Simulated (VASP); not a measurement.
Level of theory: PBE GGA, VASP's PBE PAW potentials (set 64) (plane waves; VASP).

VASP input:

**INCAR**
```
SYSTEM=C35NSi36
PREC=Normal; ENCUT=400; LREAL=Auto
LASPH=T; ISYM=0; NELECT=290.0
EDIFF=1E-5; NELM=100; NELMIN=4
ALGO=Fast
ISMEAR=0; SIGMA=0.05
GGA=PE
IBRION=2; NSW=60; ISIF=2
EDIFFG=-0.03
LWAVE=T; LCHARG=F
```

File POSCAR:
```
C35NSi36
1
    4.6409808260    -8.0384148411     0.0000000000
    4.6409808260     8.0384148411     0.0000000000
    0.0000000000     0.0000000000    10.1276834096
Si C N
36 35 1
Direct
  0.0000000000   0.0000000000   0.0000000000
  0.0000000000   0.0000000000   0.5000000000
  0.2222220000   0.1111110000   0.7501800000
  0.1111110000   0.2222220000   0.2501800000
  0.0000000000   0.3333330000   0.0000000000
  0.0000000000   0.3333330000   0.5000000000
  0.2222220000   0.4444440000   0.7501800000
  0.1111110000   0.5555560000   0.2501800000
  0.0000000000   0.6666670000   0.0000000000
  0.0000000000   0.6666670000   0.5000000000
  0.2222220000   0.7777780000   0.7501800000
  0.1111110000   0.8888890000   0.2501800000
  0.3333330000   0.0000000000   0.0000000000
  0.3333330000   0.0000000000   0.5000000000
  0.5555560000   0.1111110000   0.7501800000
  0.4444440000   0.2222220000   0.2501800000
  0.3333330000   0.3333330000   0.0000000000
  0.3278930000   0.3282730000   0.5000410000
  0.5581150000   0.4449360000   0.7542000000
  0.4444440000   0.5555560000   0.2501800000
  0.3333330000   0.6666670000   0.0000000000
  0.3333330000   0.6666670000   0.5000000000
  0.5555560000   0.7777780000   0.7501800000
  0.4444440000   0.8888890000   0.2501800000
  0.6666670000   0.0000000000   0.0000000000
  0.6666670000   0.0000000000   0.5000000000
  0.8888890000   0.1111110000   0.7501800000
  0.7777780000   0.2222220000   0.2501800000
  0.6666670000   0.3333330000   0.0000000000
  0.6611710000   0.3304770000   0.5043020000
  0.8888890000   0.4444440000   0.7501800000
  0.7777780000   0.5555560000   0.2501800000
  0.6666670000   0.6666670000   0.0000000000
  0.6599630000   0.6642870000   0.4972000000
  0.8888890000   0.7777780000   0.7501800000
  0.7777780000   0.8888890000   0.2501800000
  0.0000000000   0.0000000000   0.8121600000
  0.0000000000   0.0000000000   0.3121600000
  0.2173980000   0.1090970000   0.5682370000
  0.1111110000   0.2222220000   0.0632900000
  0.0000000000   0.3333330000   0.8121600000
  0.0000000000   0.3333330000   0.3121600000
  0.2279290000   0.4472170000   0.5675670000
  0.1111110000   0.5555560000   0.0632900000
  0.0000000000   0.6666670000   0.8121600000
  0.0000000000   0.6666670000   0.3121600000
  0.2222220000   0.7777780000   0.5632900000
  0.1111110000   0.8888890000   0.0632900000
  0.3333330000   0.0000000000   0.8121600000
  0.3333330000   0.0000000000   0.3121600000
  0.5552450000   0.1128500000   0.5619310000
  0.4444440000   0.2222220000   0.0632900000
  0.3323150000   0.3261440000   0.8161780000
  0.3296500000   0.3262020000   0.3121570000
  0.4444440000   0.5555560000   0.0632900000
  0.3333330000   0.6666670000   0.8121600000
  0.3333330000   0.6666670000   0.3121600000
  0.5611520000   0.7823640000   0.5672010000
  0.4444440000   0.8888890000   0.0632900000
  0.6666670000   0.0000000000   0.8121600000
  0.6666670000   0.0000000000   0.3121600000
  0.8888890000   0.1111110000   0.5632900000
  0.7777780000   0.2222220000   0.0632900000
  0.6718860000   0.3382590000   0.8137140000
  0.6725070000   0.3356540000   0.3139420000
  0.8881940000   0.4445190000   0.5591270000
  0.7777780000   0.5555560000   0.0632900000
  0.6640820000   0.6629450000   0.8147310000
  0.6639220000   0.6602990000   0.3109100000
  0.8874180000   0.7703740000   0.5589190000
  0.7777780000   0.8888890000   0.0632900000
  0.5603930000   0.4441760000   0.5668760000
```

**KPOINTS**
```
Automatic mesh
0
G
 1 1 1
0 0 0
```

POTCAR, in this order: Si C N (PBE.64 set). Program: vasp_gam.

Output

**OSZICAR**
```
...
RMM:  10    -0.521049419324E+03    0.79954E-01   -0.29134E-01   372   0.952E-01    0.438E-01
RMM:  11    -0.521057969554E+03   -0.85502E-02   -0.80830E-02   383   0.472E-01    0.277E-01
RMM:  12    -0.521058796677E+03   -0.82712E-03   -0.83778E-03   365   0.192E-01    0.847E-02
RMM:  13    -0.521058692537E+03    0.10414E-03   -0.21662E-03   375   0.811E-02    0.243E-02
RMM:  14    -0.521058735017E+03   -0.42479E-04   -0.28404E-04   382   0.340E-02    0.150E-02
RMM:  15    -0.521058744814E+03   -0.97971E-05   -0.60230E-05   293   0.154E-02
   1 F= -.52105874E+03 E0= -.52105871E+03  d E =-.521059E+03
       N       E                     dE             d eps       ncg     rms          rms(c)
DAV:   1    -0.521460031253E+03   -0.40130E+00   -0.16116E+02   392   0.311E+01    0.402E+00
RMM:   2    -0.521560868264E+03   -0.10084E+00   -0.36941E+00   364   0.446E+00    0.172E+00
RMM:   3    -0.521526537807E+03    0.34330E-01   -0.66358E-01   366   0.175E+00    0.950E-01
RMM:   4    -0.521523668396E+03    0.28694E-02   -0.12860E-01   370   0.742E-01    0.421E-01
RMM:   5    -0.521524677470E+03   -0.10091E-02   -0.22844E-02   381   0.319E-01    0.122E-01
RMM:   6    -0.521525036050E+03   -0.35858E-03   -0.41530E-03   377   0.140E-01    0.556E-02
RMM:   7    -0.521525116904E+03   -0.80854E-04   -0.94518E-04   399   0.641E-02    0.207E-02
RMM:   8    -0.521525124272E+03   -0.73683E-05   -0.17980E-04   375   0.285E-02    0.123E-02
RMM:   9    -0.521525127105E+03   -0.28330E-05   -0.38086E-05   264   0.140E-02
   2 F= -.52152513E+03 E0= -.52152513E+03  d E =-.466382E+00
       N       E                     dE             d eps       ncg     rms          rms(c)
DAV:   1    -0.521712611428E+03   -0.18749E+00   -0.19863E+01   416   0.110E+01    0.129E+00
RMM:   2    -0.521723117756E+03   -0.10506E-01   -0.44747E-01   365   0.151E+00    0.604E-01
RMM:   3    -0.521718365168E+03    0.47526E-02   -0.79722E-02   367   0.598E-01    0.286E-01
RMM:   4    -0.521718198005E+03    0.16716E-03   -0.16085E-02   369   0.260E-01    0.115E-01
RMM:   5    -0.521718329635E+03   -0.13163E-03   -0.27704E-03   384   0.108E-01    0.413E-02
RMM:   6    -0.521718373037E+03   -0.43402E-04   -0.47014E-04   377   0.466E-02    0.188E-02
RMM:   7    -0.521718380577E+03   -0.75395E-05   -0.10338E-04   371   0.210E-02    0.599E-03
RMM:   8    -0.521718381837E+03   -0.12604E-05   -0.19634E-05   227   0.948E-03
   3 F= -.52171838E+03 E0= -.52171838E+03  d E =-.659637E+00
       N       E                     dE             d eps       ncg     rms          rms(c)
DAV:   1    -0.521771726134E+03   -0.53346E-01   -0.90964E+00   400   0.760E+00    0.831E-01
RMM:   2    -0.521778122496E+03   -0.63964E-02   -0.19433E-01   364   0.988E-01    0.360E-01
RMM:   3    -0.521777255832E+03    0.86666E-03   -0.35058E-02   367   0.388E-01    0.186E-01
RMM:   4    -0.521777326702E+03   -0.70871E-04   -0.72597E-03   374   0.168E-01    0.764E-02
RMM:   5    -0.521777400237E+03   -0.73534E-04   -0.11436E-03   381   0.717E-02    0.322E-02
RMM:   6    -0.521777420884E+03   -0.20647E-04   -0.23669E-04   380   0.324E-02    0.110E-02
RMM:   7    -0.521777424705E+03   -0.38209E-05   -0.46444E-05   273   0.144E-02
   4 F= -.52177742E+03 E0= -.52177742E+03  d E =-.590429E-01
       N       E                     dE             d eps       ncg     rms          rms(c)
DAV:   1    -0.521777645268E+03   -0.22438E-03   -0.33639E-02   424   0.461E-01    0.502E-02
RMM:   2    -0.521777668332E+03   -0.23064E-04   -0.70734E-04   364   0.594E-02    0.219E-02
RMM:   3    -0.521777664735E+03    0.35975E-05   -0.12364E-04   367   0.231E-02    0.114E-02
RMM:   4    -0.521777664381E+03    0.35350E-06   -0.23701E-05   232   0.988E-03
   5 F= -.52177766E+03 E0= -.52177766E+03  d E =-.592825E-01
       N       E                     dE             d eps       ncg     rms          rms(c)
DAV:   1    -0.521793744000E+03   -0.16079E-01   -0.25499E+00   384   0.398E+00    0.412E-01
RMM:   2    -0.521795879363E+03   -0.21354E-02   -0.49735E-02   364   0.491E-01    0.180E-01
RMM:   3    -0.521795876955E+03    0.24083E-05   -0.92887E-03   368   0.197E-01    0.946E-02
RMM:   4    -0.521795931362E+03   -0.54407E-04   -0.18471E-03   378   0.838E-02    0.397E-02
RMM:   5    -0.521795951426E+03   -0.20064E-04   -0.28154E-04   378   0.354E-02    0.147E-02
RMM:   6    -0.521795957090E+03   -0.56645E-05   -0.60409E-05   303   0.161E-02
   6 F= -.52179596E+03 E0= -.52179596E+03  d E =-.182927E-01
       N       E                     dE             d eps       ncg     rms          rms(c)
DAV:   1    -0.521796005441E+03   -0.54015E-04   -0.76744E-03   424   0.218E-01    0.234E-02
RMM:   2    -0.521796013951E+03   -0.85095E-05   -0.16309E-04   364   0.281E-02    0.103E-02
RMM:   3    -0.521796014375E+03   -0.42384E-06   -0.30349E-05   237   0.114E-02    0.557E-03
RMM:   4    -0.521796014550E+03   -0.17561E-06   -0.53469E-06   214   0.472E-03
   7 F= -.52179601E+03 E0= -.52179601E+03  d E =-.183502E-01
       N       E                     dE             d eps       ncg     rms          rms(c)
DAV:   1    -0.521801915810E+03   -0.59014E-02   -0.82168E-01   376   0.229E+00    0.228E-01
RMM:   2    -0.521802254969E+03   -0.33916E-03   -0.13725E-02   364   0.270E-01    0.104E-01
RMM:   3    -0.521802203779E+03    0.51190E-04   -0.29382E-03   368   0.110E-01    0.525E-02
RMM:   4    -0.521802230306E+03   -0.26527E-04   -0.67059E-04   382   0.484E-02    0.232E-02
RMM:   5    -0.521802236430E+03   -0.61235E-05   -0.87019E-05   347   0.197E-02
   8 F= -.52180224E+03 E0= -.52180224E+03  d E =-.622188E-02
       N       E                     dE             d eps       ncg     rms          rms(c)
DAV:   1    -0.521802424649E+03   -0.19434E-03   -0.32782E-02   424   0.458E-01    0.458E-02
RMM:   2    -0.521802442457E+03   -0.17809E-04   -0.58069E-04   364   0.556E-02    0.209E-02
RMM:   3    -0.521802442894E+03   -0.43696E-06   -0.13213E-04   374   0.229E-02    0.112E-02
RMM:   4    -0.521802443560E+03   -0.66620E-06   -0.22934E-05   230   0.987E-03
   9 F= -.52180244E+03 E0= -.52180244E+03  d E =-.642901E-02
       N       E                     dE             d eps       ncg     rms          rms(c)
DAV:   1    -0.521804865883E+03   -0.24230E-02   -0.44998E-01   376   0.170E+00    0.163E-01
RMM:   2    -0.521805083745E+03   -0.21786E-03   -0.73636E-03   364   0.196E-01    0.746E-02
RMM:   3    -0.521805072805E+03    0.10941E-04   -0.15872E-03   373   0.786E-02    0.396E-02
RMM:   4    -0.521805076521E+03   -0.37162E-05   -0.32926E-04   381   0.346E-02    0.155E-02
RMM:   5    -0.521805080606E+03   -0.40852E-05   -0.46902E-05   275   0.138E-02
  10 F= -.52180508E+03 E0= -.52180508E+03  d E =-.263705E-02
       N       E                     dE             d eps       ncg     rms          rms(c)
DAV:   1    -0.521805123461E+03   -0.46940E-04   -0.93870E-03   416   0.246E-01    0.239E-02
RMM:   2    -0.521805129476E+03   -0.60146E-05   -0.16659E-04   364   0.296E-02    0.109E-02
RMM:   3    -0.521805129887E+03   -0.41171E-06   -0.37729E-05   254   0.120E-02    0.596E-03
RMM:   4    -0.521805129971E+03   -0.83906E-07   -0.60262E-06   215   0.500E-03
  11 F= -.52180513E+03 E0= -.52180513E+03  d E =-.268641E-02
       N       E                     dE             d eps       ncg     rms          rms(c)
DAV:   1    -0.521806012021E+03   -0.88213E-03   -0.15948E-01   376   0.100E+00    0.101E-01
RMM:   2    -0.521806113991E+03   -0.10197E-03   -0.28465E-03   364   0.119E-01    0.449E-02
RMM:   3    -0.521806118765E+03   -0.47747E-05   -0.59317E-04   372   0.484E-02    0.241E-02
RMM:   4    -0.521806122858E+03   -0.40931E-05   -0.12052E-04   378   0.210E-02    0.983E-03
RMM:   5    -0.521806124051E+03   -0.11925E-05   -0.15105E-05   226   0.848E-03
  12 F= -.52180612E+03 E0= -.52180612E+03  d E =-.994080E-03
```

File OUTCAR:
```
------------------------ aborting loop because EDIFF is reached ----------------------------------------
  FORCE on cell =-STRESS in cart. coord.  units (eV):
  Direction    XX          YY          ZZ          XY          YZ          ZX
  --------------------------------------------------------------------------------------
  Total       19.4089274     19.5998527    -13.1504332      0.0062699     -0.0041030     -0.0067603
  in kB       41.1520823     41.5568946    -27.8824119      0.0132939     -0.0086995     -0.0143336
  external PRESSURE =      18.2755217 kB  Pullay stress =       0.0000000 kB
  volume of cell :      755.65
      direct lattice vectors                 reciprocal lattice vectors
     4.640980826 -8.038414841  0.000000000     0.107735847 -0.062201318  0.000000000
     4.640980826  8.038414841  0.000000000     0.107735847  0.062201318  0.000000000
     0.000000000  0.000000000 10.127683410     0.000000000  0.000000000  0.098739263
  FREE ENERGIE OF THE ION-ELECTRON SYSTEM (eV)
  ---------------------------------------------------
  free  energy   TOTEN  =      -521.8061240509 eV

  energy  without entropy=     -521.8061239519  energy(sigma->0) =     -521.80612400

 reached required accuracy - stopping structural energy minimisation
```
(Selected blocks of OUTCAR.)

**CONTCAR**
```
C35NSi36
   1.00000000000000
     4.6409808259999998   -8.0384148410999998    0.0000000000000000
     4.6409808259999998    8.0384148410999998    0.0000000000000000
     0.0000000000000000    0.0000000000000000   10.1276834095999995
  Si              C               N
    36    35     1
Direct
     0.9989274544076693    0.0004424073869244    0.0011997108406809
     0.9996027520674917    0.9996734394208228    0.5003263946516914
     0.2217709540252309    0.1110818232160724    0.7503897045166925
     0.1100217571325814    0.2212194191170791    0.2526778339114818
     0.9993455656379787    0.3314479305122180    0.0012576879076005
     0.9997816325611180    0.3327051725172573    0.5003869804691279
     0.2221382803547403    0.4434304697220245    0.7504206370943237
     0.1110498123421158    0.5552213782448728    0.2513544437015202
     0.0001198477628413    0.6665642254705699    0.0006669831656817
     0.9995691015329292    0.6661801132802707    0.5005020081498375
     0.2222562421119784    0.7774862815366536    0.7502939342985757
     0.1108684899281245    0.8883673417362195    0.2513695803073751
     0.3333183169225918    0.9997266445508688    0.0007238633798125
     0.3334525775123081    0.9999656959914247    0.5004944908340145
     0.5563508267605330    0.1112898250915792    0.7505338839375983
     0.4461995027902463    0.2254316732303653    0.2506528323061032
     0.3352024988255593    0.3337939284668132    0.0004570636582720
     0.3286125505197296    0.3304670422236778    0.4998190686965187
     0.5554337330564654    0.4439898639734642    0.7545615488314633
     0.4460637898499552    0.5531198492287919    0.2506062690993878
     0.3334175600740633    0.6665042937465882    0.0006629054499945
     0.3334109804554694    0.6659710994925228    0.5004518081399559
     0.5563726039797463    0.7778489360082749    0.7504298909243696
     0.4443447066421677    0.8885198404215651    0.2515796596919654
     0.6683996509435817    0.0006442515971628    0.0013250310146236
     0.6667668696646654    0.9997929149530851    0.5004740305890932
     0.8889188600186066    0.1108798232492783    0.7524155872617039
     0.7782488416496084    0.2215001981690073    0.2527809549020047
     0.6658419772975778    0.3341426678227373    0.0005223385612604
     0.6688571377240012    0.3306569052438749    0.4999130602639860
     0.8885703564732014    0.4433535324564936    0.7504406461549736
     0.7739936437529327    0.5533353416721201    0.2505153904857820
     0.6654153349030610    0.6642059366699650    0.0004517200590055
     0.6685105398476096    0.6704202995486163    0.4999776049091241
     0.8882708317404580    0.7776133008643260    0.7504041278571351
     0.7779233138784193    0.8892937742933912    0.2527442521098959
     0.0001546484026335    0.9992545644833420    0.8131496085650776
     0.9999917655272389    0.9991965795783695    0.3136544981261033
     0.2235656789472715    0.1117925361885877    0.5618885162107655
     0.1112031764092521    0.2218576091148602    0.0624208070041972
     0.0005625587977812    0.3337181450804260    0.8132480057337382
     0.0002894503012914    0.3335133116159391    0.3137033186634933
     0.2237029430913029    0.4442513438202259    0.5619150366260849
     0.1110825337768016    0.5551868010399703    0.0618000138552065
     0.9995916641590511    0.6661213024217660    0.8124315421369150
     0.9987278232082519    0.6655992950728972    0.3128057803211842
     0.2222063236783966    0.7773885824076968    0.5616808367285343
     0.1109323330714019    0.8888029110053737    0.0618041776921650
     0.3335061944113457    0.0001143930577978    0.8124807717206197
     0.3336194940839475    0.0005982423437647    0.3128881923165514
     0.5551637951586591    0.1120465574269783    0.5620000448387956
     0.4445230121709366    0.2218172400911411    0.0616024505927816
     0.3330360719294032    0.3327030467232868    0.8122118525766261
     0.3338439969770294    0.3330847605063307    0.3130468513030626
     0.4441009943432105    0.5550319069782294    0.0615592119510286
     0.3337193083347297    0.6662851763657586    0.8124245795553448
     0.3337886103370840    0.6657005252632530    0.3128206100501281
     0.5550941903687719    0.7757499839145325    0.5619108271586483
     0.4447241633256417    0.8887938727955458    0.0619711285086204
     0.6661183697395727    0.9994672261946650    0.8132966491077104
     0.6660765408352369    0.9994538259381442    0.3138404766985521
     0.8887265381055091    0.1107149928206165    0.5627205065356018
     0.7779232590357212    0.2221601546159662    0.0624730124097482
     0.6668404314917349    0.3330009145642355    0.8122507081366415
     0.6662249517210878    0.3333992006522728    0.3130562981286931
     0.8876590932768907    0.4444898531899369    0.5619330860503393
     0.7780191780057240    0.5555094596167156    0.0615107483732676
     0.6665901684784102    0.6663165420182503    0.8121762361718692
     0.6660514530051488    0.6653520840655940    0.3130765636547346
     0.8873315953429900    0.7756780430727660    0.5618850233326061
     0.7774195704025478    0.8882237286391512    0.0624037531382956
     0.5553252246006399    0.4438576461886440    0.5625773478936453
```

File OUTCAR:
```
 val. band max:       10.5980306426   @ k =   0.0000   0.0000   0.0000

 cond. band min:      10.9622619012   @ k =   0.0000   0.0000   0.0000


 Fermi energy:        10.7800692829

 k-point     1 :       0.0000    0.0000    0.0000
  band No.  band energies     occupation
      1      -8.0207      2.00000
      2      -7.0625      2.00000
      3      -6.1831      2.00000
      4      -5.9913      2.00000
      5      -5.5242      2.00000
      6      -5.5229      2.00000
      7      -5.4818      2.00000
      8      -5.4815      2.00000
      9      -5.4723      2.00000
     10      -5.1309      2.00000
     11      -4.4978      2.00000
     12      -4.4557      2.00000
     13      -4.4537      2.00000
     14      -4.4213      2.00000
     15      -4.4210      2.00000
     16      -4.4066      2.00000
     17      -4.4053      2.00000
     18      -4.4052      2.00000
     19      -4.3618      2.00000
     20      -4.3610      2.00000
     21      -4.3521      2.00000
     22      -3.8811      2.00000
     23      -3.3918      2.00000
     24      -2.9294      2.00000
     25      -2.9285      2.00000
     26      -2.7604      2.00000
     27      -2.6636      2.00000
     28      -2.6630      2.00000
     29      -2.6363      2.00000
     30      -2.6355      2.00000
     31      -2.5972      2.00000
     32      -2.4999      2.00000
     33      -2.4987      2.00000
     34      -2.4715      2.00000
     35      -2.4711      2.00000
     36      -2.4470      2.00000
     37      -0.5147      2.00000
     38       0.3564      2.00000
     39       0.3572      2.00000
     40       0.5554      2.00000
     41       0.6562      2.00000
     42       0.6809      2.00000
     43       0.6820      2.00000
     44       0.7142      2.00000
     45       0.7152      2.00000
     46       0.7308      2.00000
     47       0.7660      2.00000
     48       0.7813      2.00000
     49       0.7820      2.00000
     50       1.3189      2.00000
     51       1.3564      2.00000
...
```

At this cut-off the stress carries a Pulay error, which pulls relaxed volumes low. The cell is charged, with a uniform compensating background. The supercell is sampled at Γ alone, which is coarse: total energies, pressure and levels can be off, energies of defects by several tenths of an eV.

The cell is a supercell with a defect, built from SiC (4h): N_C, charge -1. The run is not spin-polarised, so no state with unpaired spins was tried. The level printed as the valence band maximum (10.60 eV) is a donor or conduction-band level, filled by nitrogen's extra electron and the added one. The host's valence band ends near 8.01 eV, so the spacing between the two printed band edges is not the band gap of SiC.
